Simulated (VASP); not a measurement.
# A VASP study of Zn2P (revPBE + D3): structure first, properties next

Aim: relax Zn2P, then compute properties on the relaxed cell. The steps: rough relaxation of the start cell, relaxing cell and atoms (revPBE + D3), density, ELF and potential (revPBE + D3), band structure (revPBE + D3), density of states (revPBE + D3), volume scan with revPBE + D3, fit for revPBE + D3, zone-centre phonons (revPBE + D3) and band structure (HSE06). The cell is invented: other elements were put on sites of a known structure type. It may not be a known or stable phase.

Main program and level: VASP 6.6.1; revPBE with D3; plane waves and PAW (Zn, P), in the first sound run; inputs show where later runs differ.

The database entry behind the starting cell is an old determination (1945), so it need not match the best structure at ambient conditions.

### Step 1. Set-up

Before any relaxation, the start is as follows. Symmetry: F-43m, No. 216, cubic system. The conventional cell has a = 5.674 Å, b = 5.674 Å, c = 5.674 Å, α = 90.00°, β = 90.00°, γ = 90.00°. Nearest to Zn lie 4 P at 2.46 Å and 4 Zn at 2.46 Å. Nearest to Zn lie 4 Zn at 2.46 Å and 6 P at 2.84 Å. Nearest to P lie 10 Zn at 2.46 to 2.84 Å. Farther neighbours are not listed.

Coordinates:

```xyz
3
Lattice="0.0000 2.8370 2.8370 2.8370 0.0000 2.8370 2.8370 2.8370 0.0000" Properties=species:S:1:pos:R:3 pbc="T T T"
Zn    4.2555    4.2555    4.2555
Zn    2.8370    2.8370    2.8370
P     0.0000    0.0000    0.0000
```

### Step 2. Rough relaxation of the start cell

The start is only an estimate, so a cheap relaxation brings it near a minimum before any careful run. revPBE by itself binds more weakly than PBE and expands cells; dispersion terms fitted to it are the larger for that. A dispersion term adds the long-range attraction that semilocal functionals lack. D3 makes the C6 coefficients depend on coordination; zero damping switches the term off at short range.

Input file INCAR:

```
SYSTEM = Zn2P
PREC = Normal
ENCUT = 400
EDIFF = 1E-05
NELM = 60
ISMEAR = -1
SIGMA = 0.05
LREAL = .FALSE.
ALGO = Fast
GGA = RE
IVDW = 11
NBANDS = 20
LORBIT = 11
LWAVE = .FALSE.
LCHARG = .FALSE.
IBRION = 2
NSW = 40
ISIF = 3
EDIFFG = -0.04
```

Input file POSCAR:

```
Zn2P
1.0
    0.0000000000      2.8370160000      2.8370160000
    2.8370160000      0.0000000000      2.8370160000
    2.8370160000      2.8370160000      0.0000000000
Zn P
2 1
Direct
    0.7500000000      0.7500000000      0.7500000000
    0.5000000000      0.5000000000      0.5000000000
    0.0000000000      0.0000000000      0.0000000000
```

Input file KPOINTS:

```
Automatic mesh
0
Gamma
5 5 5
0 0 0
```

The projector-augmented-wave data sets are Zn and P (PBE family, release 64).

Command:

```sh
$ mpirun -np 1 vasp_std
```

Output:

```text
[banner, memory and clock lines left out]
running    1 mpi-ranks, on    1 nodes
 distrk:  each k-point on    1 cores,    1 groups
 distr:  one band on    1 cores,    1 groups

 POSCAR found type information on POSCAR ZnP
 POSCAR found :  2 types and       3 ions
|                                                                             |
|               ----> ADVICE to this user running VASP <----                  |
|                                                                             |
|     You enforced a specific xc type in the INCAR file but a different       |
|     [... a line on the potential file left out ...]
|     I HOPE YOU KNOW WHAT YOU ARE DOING!                                     |
|                                                                             |

 LDA part: xc-table for (Slater+PW92), standard interpolation
 POSCAR, INCAR and KPOINTS ok, starting setup
 FFT: planning ... GRIDC
 FFT: planning ... GRID_SOFT
 FFT: planning ... GRID
 WAVECAR not read
 entering main loop
       N       E                     dE             d eps       ncg     rms          rms(c)
DAV:   1     0.135542903123E+03    0.13554E+03   -0.11996E+04   400   0.166E+03
DAV:   2     0.902991673976E+00   -0.13464E+03   -0.13119E+03   400   0.306E+02
DAV:   3    -0.631951983051E+01   -0.72225E+01   -0.71523E+01   456   0.780E+01
DAV:   4    -0.642220354972E+01   -0.10268E+00   -0.10260E+00   444   0.894E+00
DAV:   5    -0.642342478411E+01   -0.12212E-02   -0.12212E-02   460   0.928E-01    0.814E+00
RMM:   6    -0.594012663858E+01    0.48330E+00   -0.18287E+00   401   0.144E+01    0.616E+00
RMM:   7    -0.590987869644E+01    0.30248E-01   -0.20822E-01   403   0.546E+00    0.281E+00
RMM:   8    -0.590446396956E+01    0.54147E-02   -0.40915E-02   404   0.136E+00    0.776E-01
RMM:   9    -0.590373078712E+01    0.73318E-03   -0.77508E-03   402   0.848E-01    0.191E-01
RMM:  10    -0.590382512669E+01   -0.94340E-04   -0.21145E-03   408   0.395E-01    0.858E-02
RMM:  11    -0.590391364800E+01   -0.88521E-04   -0.50322E-04   402   0.204E-01    0.705E-02
RMM:  12    -0.590392265659E+01   -0.90086E-05   -0.16350E-04   392   0.116E-01    0.607E-03
RMM:  13    -0.590392755276E+01   -0.48962E-05   -0.51231E-05   325   0.584E-02
   1 F= -.76274858E+01 E0= -.76178809E+01  d E =-.762749E+01
 curvature:   0.00 expect dE= 0.000E+00 dE for cont linesearch  0.000E+00
 trial: gam= 0.00000 g(F)=  0.225E-42 g(S)=  0.177E+00 ort = 0.000E+00 (trialstep = 0.100E+01)
 search vector abs. value=  0.177E+00
 bond charge predicted
       N       E                     dE             d eps       ncg     rms          rms(c)
DAV:   1    -0.886379655820E+01   -0.29599E+01   -0.35275E+01   444   0.123E+02    0.117E+01
RMM:   2    -0.652628530292E+01    0.23375E+01   -0.69662E+00   400   0.341E+01    0.470E+00
RMM:   3    -0.625525193976E+01    0.27103E+00   -0.19795E-01   400   0.472E+00    0.232E+00
RMM:   4    -0.617024884907E+01    0.85003E-01   -0.49558E-02   400   0.157E+00    0.574E-01
RMM:   5    -0.616394006050E+01    0.63088E-02   -0.90245E-03   400   0.912E-01    0.151E-01
RMM:   6    -0.616378503532E+01    0.15503E-03   -0.24690E-03   407   0.516E-01    0.598E-02
RMM:   7    -0.616382370319E+01   -0.38668E-04   -0.52264E-04   404   0.221E-01    0.492E-02
RMM:   8    -0.616385321398E+01   -0.29511E-04   -0.20128E-04   401   0.135E-01    0.163E-02
RMM:   9    -0.616385262651E+01    0.58747E-06   -0.57879E-05   372   0.757E-02
   2 F= -.76964827E+01 E0= -.76910433E+01  d E =-.689969E-01
 trial-energy change:   -0.068997  1 .order   -0.076286   -0.177243    0.024672
 step:   0.8502(harm=  0.8778)  dis= 0.00000  next Energy=    -7.698355 (dE=-0.709E-01)
 bond charge predicted
       N       E                     dE             d eps       ncg     rms          rms(c)
DAV:   1    -0.620451138953E+01   -0.40658E-01   -0.75179E-01   468   0.164E+01    0.184E+00
RMM:   2    -0.614788216232E+01    0.56629E-01   -0.22214E-01   401   0.613E+00    0.660E-01
RMM:   3    -0.614230702844E+01    0.55751E-02   -0.77300E-03   400   0.923E-01    0.349E-01
RMM:   4    -0.614009456728E+01    0.22125E-02   -0.23239E-03   400   0.403E-01    0.976E-02
RMM:   5    -0.613993025649E+01    0.16431E-03   -0.53562E-04   400   0.285E-01    0.377E-02
RMM:   6    -0.613991643096E+01    0.13826E-04   -0.14252E-04   403   0.100E-01    0.118E-02
RMM:   7    -0.613991900979E+01   -0.25788E-05   -0.32165E-05   299   0.577E-02
   3 F= -.76984010E+01 E0= -.76924303E+01  d E =-.709152E-01
 curvature:  -0.42 expect dE=-0.224E-03 dE for cont linesearch -0.224E-03
 trial: gam= 0.00000 g(F)=  0.665E-42 g(S)=  0.539E-03 ort =-0.977E-02 (trialstep = 0.970E+00)
 search vector abs. value=  0.539E-03
 reached required accuracy - stopping structural energy minimisation
```

Wall time 13 s (1 MPI rank of Intel Xeon Platinum 8488C (Sapphire Rapids), shared host); peak memory 0.13 GiB.

Lines that name or quote the potential files are left out of all logs, and their timing lines are given in words.

From OUTCAR (step 2):

```text
ion  position               nearest neighbor table
   1  0.750  0.750  0.750-   2 2.46   2 2.46   2 2.46   2 2.46   3 2.46   3 2.46   3 2.46   3 2.46

  LATTYP: Found a face centered cubic cell.
 ALAT       =     5.6740320000

 Subroutine GETGRP returns: Found 24 space group operations
 (whereof 24 operations were pure point group operations)

The static configuration has the point symmetry T_d .

 Found     10 irreducible k-points:

   k-points           NKPTS =     10   k-points in BZ     NKDIM =     10   number of bands    NBANDS=     20

   dimension x,y,z NGX =    20 NGY =   20 NGZ =   20
   dimension x,y,z NGXF=    40 NGYF=   40 NGZF=   40

   ENCUT  =  400.0 eV  29.40 Ry    5.42 a.u.   6.54  6.54  6.54*2*pi/ulx,y,z

   NELECT =      29.0000    total number of electrons

 k-points in reciprocal lattice and weights: Automatic mesh
   0.00000000  0.00000000  0.00000000       0.008
   0.20000000  0.00000000  0.00000000       0.064
   0.40000000  0.00000000  0.00000000       0.064
   0.20000000  0.20000000  0.00000000       0.048
   0.40000000  0.20000000  0.00000000       0.192
  -0.40000000  0.20000000  0.00000000       0.192
  -0.20000000  0.20000000  0.00000000       0.096
   0.40000000  0.40000000  0.00000000       0.048
  -0.40000000  0.40000000  0.00000000       0.096
  -0.40000000  0.40000000  0.20000000       0.192

 Edisp (eV)   -1.53263

 average (electrostatic) potential at core
       1 -35.8655       2 -35.5913       3 -84.7374

 E-fermi :   4.5307

 k-point     1 :       0.0000    0.0000    0.0000
  band No.  band energies     occupation
    ...
     11      -2.6551      2.00000
     12       2.6473      2.00000
     13       3.5147      2.00000
     14       3.5147      2.00000
     15       3.5147      2.00000
     16       7.5736      0.00000
     17       7.5736      0.00000
     18       7.5737      0.00000
     19      10.8080      0.00000
     20      11.0803      0.00000

 k-point     2 :       0.2000    0.0000    0.0000
  band No.  band energies     occupation
    ...
     11      -2.6557      2.00000
     12       0.4517      2.00000
     13       3.2700      2.00000
     14       3.2701      2.00000
     15       4.4309      1.76052
     16       7.3164      0.00000
     17       7.4723      0.00000
     18       7.4724      0.00000
     19      10.4170      0.00000
     20      10.4170      0.00000

 k-point     3 :       0.4000    0.0000    0.0000
  band No.  band energies     occupation
    ...
     11      -2.6792      2.00000
     12      -1.7859      2.00000
     13       3.0023      2.00000
     14       3.0024      2.00000
     15       4.2935      1.98271
     16       6.5902      0.00000
     17       6.5904      0.00000
     18       7.5911      0.00000
     19      11.7754      0.00000
     20      12.4479      0.00000

 Edisp (eV)   -1.55848

  Total      -0.10565    -0.10565    -0.10565    -0.00000     0.00000    -0.00000
  in kB      -3.42988    -3.42988    -3.42988    -0.00000     0.00000    -0.00000
  external pressure =       -3.43 kB  Pullay stress =        0.00 kB

  energy-cutoff  :      400.00
  volume of cell :       49.35
      direct lattice vectors                 reciprocal lattice vectors
     0.000000000  2.911365344  2.911365344    -0.171740727  0.171740727  0.171740727
     2.911365344  0.000000000  2.911365344     0.171740727 -0.171740727  0.171740727
     2.911365344  2.911365344 -0.000000000     0.171740727  0.171740727 -0.171740727

 POSITION                                       TOTAL-FORCE (eV/Angst)
 -----------------------------------------------------------------------------------
      4.36705      4.36705      4.36705         0.000000      0.000000      0.000000
      2.91137      2.91137      2.91137        -0.000000     -0.000000     -0.000000
      0.00000      0.00000      0.00000         0.000000      0.000000      0.000000
 -----------------------------------------------------------------------------------
    total drift:                               -0.000018     -0.000018     -0.000019

  FREE ENERGIE OF THE ION-ELECTRON SYSTEM (eV)
  ---------------------------------------------------
  free  energy   TOTEN  =        -7.6984009841 eV

  energy  without entropy=       -7.6864595257  energy(sigma->0) =       -7.69243025

 reached required accuracy - stopping structural energy minimisation

 total charge
# of ion       s       p       d       tot
------------------------------------------
    1        0.587   0.553   9.740  10.880
    2        0.634   0.357   9.749  10.740
    3        1.100   1.331   0.000   2.431
--------------------------------------------------
tot          2.321   2.241  19.489  24.051

[... 3 further parts left out ...]
```

This run has no spin polarisation. Its electron count is odd, so without a moment it is a metal by construction. The k-mesh is coarse for a metal. This relaxation is a rough one on cheap settings, only to bring the start near its minimum. The PAW data sets were made with PBE, which is usual practice but a small mismatch for other functionals. After so large a change of volume the plane waves of the start cell no longer fit, so the final stress carries a basis-set error. The run keeps the 24 symmetry operations of its start, so it cannot find a distortion of lower symmetry.

Relaxation path:

```
step  energy less that of the first step (eV)  largest force (eV/Å)  pressure (GPa)  volume (Å³)
   1                                   0.0000                0.0000            6.72        45.67
   2                                  -0.0690                0.0000           -0.85        50.02
   3                                  -0.0709                0.0000           -0.34        49.35
```

```
conventional cell, symmetrised  before  after  change
                         a (Å)   5.674  5.823  +2.6 %
                         b (Å)   5.674  5.823  +2.6 %
                         c (Å)   5.674  5.823  +2.6 %
              volume (Å³/atom)   15.22  16.45  +8.1 %
```

Final coordinates:

```cif
data_structure
_symmetry_space_group_name_H-M 'P 1'
_symmetry_Int_Tables_number 1
_cell_length_a 4.1173
_cell_length_b 4.1173
_cell_length_c 4.1173
_cell_angle_alpha 60.000
_cell_angle_beta 60.000
_cell_angle_gamma 60.000
_cell_volume 49.35
loop_
_atom_site_label
_atom_site_type_symbol
_atom_site_fract_x
_atom_site_fract_y
_atom_site_fract_z
_atom_site_occupancy
Zn1 Zn 0.75000 0.75000 0.75000 1
Zn2 Zn 0.50000 0.50000 0.50000 1
P3 P 0.00000 0.00000 0.00000 1
```

Numbers from this step:

```
electrons                       : 29
bands                           : 20
irreducible k-points            : 10
symmetry operations             : 24
free energy (TOTEN)             : -7.698 eV
energy at zero smearing         : -7.692 eV
Fermi energy                    : 4.531 eV
pressure                        : -0.3430 GPa
metallic                        : yes
SCF cycles over all ionic steps : 29
```

It ends with forces that vanish by symmetry and a pressure of -0.34 GPa.

[end of part 1 of 6]

[Lines on the potential files, build, host, timing and source positions are cut from VASP's logs without a mark.]

[Logs are printed without paths, hosts, clocks, repeated set-up lines and the standing remarks that a program may print on its own settings, such as how far it seeks lower states.]

[Hosts, paths, dates, database ids (printed as entryN), source tags and the programs' standing remarks are cut or masked in the printed files.]

[A measured line is paired with the nearest computed mode of its activity, which favours agreement.]

[In band tables of VASP the shares of atoms and orbitals are scaled to a sum of 1 inside the atoms' spheres.]
